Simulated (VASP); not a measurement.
Method: PBE GGA, VASP's PBE PAW potentials (set 64) (plane waves; VASP).

The input files of a VASP run:

INCAR:
```
! general
SYSTEM =MnSi
PREC   =Accurate
ENCUT  =500
LREAL  =F
LASPH  =T

! electronic loop
EDIFF  =1E-6
NELM   =100
ALGO   =Normal
LMAXMIX=4

! smearing
ISMEAR =1
SIGMA  =0.1

! functional
GGA    =PE

! spin
ISPIN  =2
MAGMOM =1.1 1.1 1.1 1.1 -0.0 -0.0 -0.0 -0.0

! ions
IBRION =2
NSW    =40
ISIF   =3
EDIFFG =-0.02
PSTRESS=100

! output
LWAVE  =F
LCHARG =F
LORBIT =10
```

File POSCAR:
```
MnSi
1.0
  4.4832857801   0.0000000000   0.0000000000
  0.0000000000   4.4832857801   0.0000000000
  0.0000000000   0.0000000000   4.4832857801
Mn Si
4 4
Cartesian
  3.8680402116   2.8568884586   1.6263973215
  1.6263973215   3.8680402116   2.8568884586
  0.6152455685   0.6152455685   0.6152455685
  2.8568884586   1.6263973215   3.8680402116
  0.6930533712   1.5485895189   2.9346962612
  2.9346962612   0.6930533712   1.5485895189
  3.7902324089   3.7902324089   3.7902324089
  1.5485895189   2.9346962612   0.6930533712
```

**KPOINTS**
```
Automatic mesh
0
Gamma
7 7 7
0 0 0
```

POTCAR, in this order: Mn_pv Si (PBE.64 set). Program: vasp_std.

What VASP printed:

File OSZICAR:
```
       N       E                     dE             d eps       ncg     rms          rms(c)
DAV:   1     0.791349670591E+03    0.79135E+03   -0.35582E+04  4056   0.187E+03
DAV:   2    -0.193452075386E+01   -0.79328E+03   -0.77020E+03  4032   0.554E+02
DAV:   3    -0.682177512145E+02   -0.66283E+02   -0.63773E+02  4754   0.163E+02
DAV:   4    -0.702383456857E+02   -0.20206E+01   -0.19951E+01  4894   0.284E+01
DAV:   5    -0.702787782451E+02   -0.40433E-01   -0.40343E-01  4808   0.441E+00    0.361E+01
DAV:   6    -0.715203283959E+02   -0.12416E+01   -0.21594E+02  5094   0.992E+01    0.294E+01
DAV:   7    -0.614287110480E+02    0.10092E+02   -0.80215E+01  4608   0.624E+01    0.868E+00
DAV:   8    -0.614276224730E+02    0.10886E-02   -0.31884E+00  4302   0.885E+00    0.299E+00
DAV:   9    -0.613896955247E+02    0.37927E-01   -0.31509E-01  5056   0.352E+00    0.136E+00
DAV:  10    -0.613941616410E+02   -0.44661E-02   -0.24990E-02  5150   0.966E-01    0.666E-01
DAV:  11    -0.613933985027E+02    0.76314E-03   -0.10691E-02  5352   0.521E-01    0.347E-01
DAV:  12    -0.613940388746E+02   -0.64037E-03   -0.14263E-03  4576   0.264E-01    0.139E-01
DAV:  13    -0.613940249704E+02    0.13904E-04   -0.14722E-04  5054   0.813E-02    0.743E-02
DAV:  14    -0.613940306188E+02   -0.56484E-05   -0.98651E-06  4024   0.224E-02    0.352E-02
DAV:  15    -0.613940328880E+02   -0.22692E-05   -0.10683E-05  4240   0.196E-02    0.106E-02
DAV:  16    -0.613940320285E+02    0.85949E-06   -0.14808E-06  2250   0.917E-03
   1 F= -.55769600E+02 E0= -.55769932E+02  d E =-.557696E+02  mag=     3.9798
       N       E                     dE             d eps       ncg     rms          rms(c)
DAV:   1    -0.650469390062E+02   -0.36529E+01   -0.59876E+01  4080   0.722E+01    0.204E+01
DAV:   2    -0.643747032130E+02    0.67224E+00   -0.76112E+01  4406   0.632E+01    0.167E+01
DAV:   3    -0.611161226134E+02    0.32586E+01   -0.21037E+01  4334   0.345E+01    0.319E+00
DAV:   4    -0.611014051217E+02    0.14717E-01   -0.81099E-01  4110   0.436E+00    0.172E+00
DAV:   5    -0.610774370116E+02    0.23968E-01   -0.78058E-02  4478   0.213E+00    0.905E-01
DAV:   6    -0.610756078578E+02    0.18292E-02   -0.52067E-03  4528   0.570E-01    0.398E-01
DAV:   7    -0.610752616906E+02    0.34617E-03   -0.14245E-03  4812   0.205E-01    0.610E-02
DAV:   8    -0.610752626977E+02   -0.10071E-05   -0.85637E-05  4478   0.695E-02    0.232E-02
DAV:   9    -0.610752621338E+02    0.56390E-06   -0.43900E-06  4006   0.142E-02
   2 F= -.55731667E+02 E0= -.55730800E+02  d E =0.379325E-01  mag=     3.5571
       N       E                     dE             d eps       ncg     rms          rms(c)
DAV:   1    -0.628960699650E+02   -0.18208E+01   -0.22761E+01  4132   0.460E+01    0.122E+01
DAV:   2    -0.631313204474E+02   -0.23525E+00   -0.37141E+01  4820   0.435E+01    0.120E+01
DAV:   3    -0.613212463333E+02    0.18101E+01   -0.97509E+00  4770   0.221E+01    0.155E+00
DAV:   4    -0.613209876385E+02    0.25869E-03   -0.33472E-01  4642   0.272E+00    0.120E+00
DAV:   5    -0.613108748982E+02    0.10113E-01   -0.31930E-02  4394   0.127E+00    0.353E-01
DAV:   6    -0.613107493745E+02    0.12552E-03   -0.22783E-03  5654   0.273E-01    0.151E-01
DAV:   7    -0.613107838747E+02   -0.34500E-04   -0.71020E-04  4394   0.211E-01    0.636E-02
DAV:   8    -0.613107672539E+02    0.16621E-04   -0.63533E-05  4514   0.537E-02    0.245E-02
DAV:   9    -0.613107640338E+02    0.32201E-05   -0.37985E-05  4942   0.317E-02    0.698E-03
DAV:  10    -0.613107651445E+02   -0.11107E-05   -0.10334E-06  2450   0.794E-03    0.318E-03
DAV:  11    -0.613107661524E+02   -0.10079E-05   -0.34359E-07  2148   0.328E-03    0.855E-04
DAV:  12    -0.613107661665E+02   -0.14155E-07   -0.62757E-08  2148   0.174E-03
   3 F= -.55798252E+02 E0= -.55797928E+02  d E =-.286517E-01  mag=     3.8879
       N       E                     dE             d eps       ncg     rms          rms(c)
DAV:   1    -0.613088041089E+02    0.19620E-02   -0.38006E-03  4152   0.585E-01    0.158E-01
DAV:   2    -0.613088152879E+02   -0.11179E-04   -0.55869E-03  4670   0.537E-01    0.147E-01
DAV:   3    -0.613085492100E+02    0.26608E-03   -0.14806E-03  4672   0.282E-01    0.192E-02
DAV:   4    -0.613085483166E+02    0.89336E-06   -0.50461E-05  3992   0.305E-02    0.146E-02
DAV:   5    -0.613085468110E+02    0.15056E-05   -0.46059E-06  3588   0.163E-02    0.442E-03
DAV:   6    -0.613085467977E+02    0.13340E-07   -0.33255E-07  2082   0.352E-03
   4 F= -.55798255E+02 E0= -.55797917E+02  d E =-.286554E-01  mag=     3.8851
       N       E                     dE             d eps       ncg     rms          rms(c)
DAV:   1    -0.613014734941E+02    0.70733E-02   -0.28599E-01  5280   0.122E+01    0.239E-01
DAV:   2    -0.613069887857E+02   -0.55153E-02   -0.56042E-02  4072   0.159E+00    0.118E-01
DAV:   3    -0.613071076196E+02   -0.11883E-03   -0.15301E-03  4996   0.309E-01    0.711E-02
DAV:   4    -0.613070915378E+02    0.16082E-04   -0.88777E-05  5058   0.721E-02    0.498E-02
DAV:   5    -0.613070756238E+02    0.15914E-04   -0.38194E-05  5240   0.766E-02    0.223E-02
DAV:   6    -0.613070743526E+02    0.12712E-05   -0.12387E-05  4660   0.311E-02    0.607E-03
DAV:   7    -0.613070744753E+02   -0.12272E-06   -0.76114E-07  2160   0.100E-02
   5 F= -.55798995E+02 E0= -.55798662E+02  d E =-.740233E-03  mag=     3.8810
```

### OUTCAR
```
------------------------ aborting loop because EDIFF is reached ----------------------------------------
  FORCE on cell =-STRESS in cart. coord.  units (eV):
  Direction    XX          YY          ZZ          XY          YZ          ZX
  --------------------------------------------------------------------------------------
  Total        5.5330633      5.5330633      5.5330633      0.0000000     -0.0000000     -0.0000000
  in kB      100.4535924    100.4535924    100.4535924      0.0000000     -0.0000000     -0.0000000
  external PRESSURE =       0.4535924 kB  Pullay stress =     100.0000000 kB
  volume of cell :       88.25
      direct lattice vectors                 reciprocal lattice vectors
     4.452154719  0.000000000  0.000000000     0.224610343  0.000000000  0.000000000
    -0.000000000  4.452154719 -0.000000000    -0.000000000  0.224610343  0.000000000
     0.000000000 -0.000000000  4.452154719    -0.000000000  0.000000000  0.224610343
 POSITION                                       TOTAL-FORCE (eV/Angst)
 -----------------------------------------------------------------------------------
      3.83930      2.83893      1.61323        -0.010876      0.010876     -0.010876
      1.61323      3.83930      2.83893        -0.010876     -0.010876      0.010876
      0.61285      0.61285      0.61285         0.010876      0.010876      0.010876
      2.83893      1.61323      3.83930         0.010876     -0.010876     -0.010876
      0.68736      1.53872      2.91343        -0.008336      0.008336     -0.008336
      2.91343      0.68736      1.53872        -0.008336     -0.008336      0.008336
      3.76480      3.76480      3.76480         0.008336      0.008336      0.008336
      1.53872      2.91343      0.68736         0.008336     -0.008336     -0.008336
 -----------------------------------------------------------------------------------
    total drift:                               -0.000001     -0.000001      0.000000
  FREE ENERGIE OF THE ION-ELECTRON SYSTEM (eV)
  ---------------------------------------------------
  free  energy   TOTEN  =       -61.3070744753 eV

  energy  without entropy=      -61.3060748916  energy(sigma->0) =      -61.30674128
  enthalpy is  TOTEN    =       -55.7989954505 eV   P V=        5.5080790249

 total charge

# of ion       s       p       d       tot
------------------------------------------
    1        0.349   6.419   5.334  12.102
    2        0.349   6.419   5.334  12.102
    3        0.349   6.419   5.334  12.102
    4        0.349   6.419   5.334  12.102
    5        0.745   0.934   0.000   1.679
    6        0.745   0.934   0.000   1.679
    7        0.745   0.934   0.000   1.679
    8        0.745   0.934   0.000   1.679
--------------------------------------------------
tot          4.376  29.413  21.338  55.127

 magnetization (x)

# of ion       s       p       d       tot
------------------------------------------
    1        0.001   0.008   1.009   1.018
    2        0.001   0.008   1.009   1.018
    3        0.001   0.008   1.009   1.018
    4        0.001   0.008   1.009   1.018
    5       -0.012  -0.032   0.000  -0.044
    6       -0.012  -0.032   0.000  -0.044
    7       -0.012  -0.032   0.000  -0.044
    8       -0.012  -0.032   0.000  -0.044
--------------------------------------------------
tot         -0.045  -0.095   4.038   3.897

 reached required accuracy - stopping structural energy minimisation
```
(Selected blocks of OUTCAR.)

File CONTCAR:
```
MnSi
   1.00000000000000
     4.4521547189044126    0.0000000000000000    0.0000000000000000
    -0.0000000000000000    4.4521547189044126   -0.0000000000000000
     0.0000000000000000   -0.0000000000000000    4.4521547189044126
  Mn              Si
     4     4
Direct
     0.8623471875547313    0.6376528124452687    0.3623471875547313
     0.3623471875547313    0.8623471875547313    0.6376528124452687
     0.1376528124452687    0.1376528124452687    0.1376528124452687
     0.6376528124452687    0.3623471875547313    0.8623471875547313
     0.1543872033381792    0.3456127966618208    0.6543872033381792
     0.6543872033381792    0.1543872033381792    0.3456127966618208
     0.8456127966618208    0.8456127966618208    0.8456127966618208
     0.3456127966618208    0.6543872033381792    0.1543872033381792
```

Energy and stress use the plane-wave basis of the starting cell. The moments were started parallel, and other spin orders were not tried in this run.

The compound is MnSi in the B20 structure. This run relaxes it under an external pressure of 10 GPa. Symmetry was kept, so distortions that lower it aren't found.
